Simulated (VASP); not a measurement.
```
SrCl2
1.0
    0.00000     3.46011     3.46011
    3.46011     0.00000     3.46011
    3.46011     3.46011     0.00000
Sr Cl
1 2
Direct
  0.00000   0.00000   0.00000
  0.25000   0.25000   0.25000
  0.75000   0.75000   0.75000
```

Method: PBEsol GGA, VASP's PBE PAW potentials (set 64) (plane waves; VASP). Numerical set-up: 480 eV cut-off, 6×6×6 Γ-centred mesh, Gaussian smearing of 0.050 eV, potentials Sr_sv Cl.

Stress in GPa, positive for a compressed cell; the cube axes lie along x, y and z, and the ions stay on their sites.

| strain | σxx | σyy | σzz |
|---|---|---|---|
| none | -0.09 | -0.09 | -0.09 |
| εzz = +2.0 % | -0.47 | -0.47 | -1.46 |
| εyy = +2.0 % | -0.47 | -1.46 | -0.47 |
| εyy = +1.5 % | -0.38 | -1.13 | -0.38 |
| εzz = +0.5 % | -0.19 | -0.19 | -0.45 |

**Question.** Fit C11 and C12 to these rows, and predict the stress for εxx = -4.0 %, εyy = -4.0 %.

**Answer.** Least squares on Δσ_i = −C11 ε_i − C12 (ε_j + ε_k) over all components shown gives C11 = 69 GPa and C12 = 19 GPa, and so σxx, σyy, σzz = 3.42, 3.42, 1.44 GPa. The run gave 4.44, 4.44, 2.08 GPa; the difference holds the non-linear terms and numerical noise.

Left out are shears, moved atoms, failed runs and, from the fit, strains over 2.5 %.

The compound is SrCl2 in the fluorite structure.
